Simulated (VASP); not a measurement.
# GdO (F-43m) in VASP: notebook, part 2 of 2

VASP 6.6.1. Earlier steps stand in the parts before.

### Step 4. Single point, PBE, collinear spin, ferromagnetic start

This run uses another cell than the first one, of 20.86 Å³/atom, 1.039 times its volume.

The input, INCAR:

```
PREC     = Accurate       # precision mode
ENCUT    = 520            # plane-wave cutoff, eV
EDIFF    = 1E-6           # SCF threshold, eV
ISMEAR   = -1             # smearing method
SIGMA    = 0.05           # smearing width, eV
LREAL    = False          # projectors in reciprocal space
LASPH    = True           # aspherical terms in the spheres
NELM     = 150            # most SCF steps
ALGO     = Normal         # electronic algorithm
ISIF     = 2              # what is computed and relaxed
LWAVE    = False          # write WAVECAR
LCHARG   = False          # write CHGCAR
ISPIN    = 2              # spin polarisation
MAGMOM   = 7 0            # initial moments
LORBIT   = 11             # projections on sites
LMAXMIX  = 6              # l up to which the mixer works
GGA      = PE             # functional
NBANDS   = 23             # bands
```

The input, KPOINTS:

```
Automatic mesh
0
Gamma
  9 9 9
```

The input, POSCAR:

```
GdO
1.0
    0.0000000000      2.7529546205      2.7529546205
    2.7529546205      0.0000000000      2.7529546205
    2.7529546205      2.7529546205      0.0000000000
Gd O
1 1
Direct
    0.0000000000      0.0000000000      0.0000000000
    0.2500000000      0.2500000000      0.2500000000
```

Potentials or basis: VASP PAW PBE potentials, release 64 (Gd, O).

On the command line:

```
cat potpaw_PBE.64/Gd/POTCAR potpaw_PBE.64/O/POTCAR > POTCAR
mpirun -np 1 vasp_std > vasp.out
```

OUTCAR:

```text
PREC = Accurate
   ENCUT = 520
   EDIFF = 1E-6
   ISMEAR = -1
   LREAL = False
   LASPH = True
   NELM = 150
   ISIF = 2
   ISPIN = 2
   LORBIT = 11
   GGA = PE

 ion  position               nearest neighbor table
   1  0.000  0.000  0.000-   2 2.38   2 2.38   2 2.38   2 2.38
   2  0.250  0.250  0.250-   1 2.38   1 2.38   1 2.38   1 2.38

  LATTYP: Found a face centered cubic cell.
 ALAT       =     5.5059092410

  Lattice vectors:

 A1 = (   0.0000000000,   2.7529546205,   2.7529546205)
 A2 = (   2.7529546205,   0.0000000000,   2.7529546205)
 A3 = (   2.7529546205,   2.7529546205,   0.0000000000)

Analysis of symmetry for initial positions (statically):
[... 5 lines left out ...]
 face centered cubic supercell.

 Subroutine GETGRP returns: Found 24 space group operations
 (whereof 24 operations were pure point group operations)
 out of a pool of 48 trial point group operations.

The static configuration has the point symmetry T_d .

Analysis of symmetry for dynamics (positions and initial velocities):
[... 5 lines left out ...]
 face centered cubic supercell.

[... 800 lines left out ...]

 spin component 2

 k-point     1 :       0.0000    0.0000    0.0000
  band No.  band energies     occupation
      1     -38.7365      1.00000
      2     -16.8703      1.00000
      3     -16.8703      1.00000
      4     -16.8703      1.00000
      5     -15.4289      1.00000
      6      -1.5476      1.00000
[... 613 lines left out ...]
     22      13.6859      0.00000
     23      14.6368      0.00000

 [... further k-points ...]
[... 5 lines left out ...]
  --------------------------------------------------------------------------------------
  -------------------------------------------------------------------------------------
  Total       -1.3692249     -1.3692249     -1.3692249      0.0000000      0.0000000     -0.0000000
  in kB      -52.5724493    -52.5724493    -52.5724493      0.0000000      0.0000000     -0.0000000
  external PRESSURE =     -52.5724493 kB  Pullay stress =       0.0000000 kB

 VOLUME and BASIS-vectors are now :
 -----------------------------------------------------------------------------
  energy-cutoff  :      520.00
  volume of cell :       41.73
      direct lattice vectors                 reciprocal lattice vectors
     0.000000000  2.752954621  2.752954621    -0.181623045  0.181623045  0.181623045
     2.752954621  0.000000000  2.752954621     0.181623045 -0.181623045  0.181623045
     2.752954621  2.752954621  0.000000000     0.181623045  0.181623045 -0.181623045

 POSITION                                       TOTAL-FORCE (eV/Angst)
 -----------------------------------------------------------------------------------
      0.00000      0.00000      0.00000         0.000000      0.000000      0.000000
      1.37648      1.37648      1.37648        -0.000000     -0.000000     -0.000000
 -----------------------------------------------------------------------------------
    total drift:                               -0.000000     -0.000000      0.000000

  FREE ENERGIE OF THE ION-ELECTRON SYSTEM (eV)
  ---------------------------------------------------
  free  energy   TOTEN  =       -22.0134431794 eV

  energy  without entropy=      -21.9950169817  energy(sigma->0) =      -22.00423008

 total charge

# of ion       s       p       d       f       tot
--------------------------------------------------
    1        2.030   5.627   0.443   7.077  15.177
    2        1.566   3.404   0.000   0.000   4.970
--------------------------------------------------
tot          3.596   9.031   0.443   7.077  20.147

 magnetization (x)

# of ion       s       p       d       f       tot
--------------------------------------------------
    1        0.001  -0.059   0.171   6.745   6.858
    2        0.003  -0.019   0.000   0.000  -0.016
--------------------------------------------------
tot          0.004  -0.077   0.171   6.745   6.842
```

stdout:

```text
POSCAR found type information on POSCAR GdO
 POSCAR found :  2 types and       2 ions
 scaLAPACK will be used
 LDA part: xc-table for (Slater+PW92), standard interpolation
 POSCAR, INCAR and KPOINTS ok, starting setup
 FFT: planning ... GRIDC
 FFT: planning ... GRID_SOFT
 FFT: planning ... GRID
 WAVECAR not read
 entering main loop
```

Wall time 75 s (1 thread of Intel Xeon 6975P-C (Granite Rapids), shared host); peak memory 0.24 GiB.

What came out:

- Free energy: -22.0134 eV
- Pressure: -5.3 GPa
- Net moment: 7.55 μB per cell
- Site moments: Gd +6.86; O -0.02 μB
- Valence electrons inside the program's atomic spheres: Gd 15.18; O 4.97

Caveat: spin-orbit coupling is left out, which moves the levels of the heavy elements; a cell with one magnetic atom can't hold antiferromagnetic order, which such compounds often take; without U or exact exchange the f levels are misplaced, which can shift volumes. The state reached can hang on the start; a lower one may exist.

### Step 5. Summary

```tsv
cell	gap on the mesh (eV)	pressure (GPa)	moment (μB)
a = 3.844 Å, angles 60.0°, 2 atoms	none	-2.2	7.56
a = 3.869 Å, angles 60.0°, 2 atoms	none	-3.9	7.56
a = 3.893 Å, angles 60.0°, 2 atoms	none	-5.3	7.55
```

Alike in all rows: task single point; level PBE; potentials or basis VASP PAW PBE potentials, release 64 (Gd, O); spin collinear, ferromagnetic start; k mesh 9 × 9 × 9; cutoff (eV) 520; smearing fermi-dirac 0.05 eV.

Caveats: spin-orbit coupling is left out, which moves the levels of the heavy elements; a cell with one magnetic atom can't hold antiferromagnetic order, which such compounds often take; without U or exact exchange the f levels are misplaced, which can shift volumes.

Absolute energies hang on the potentials; compare differences alone.
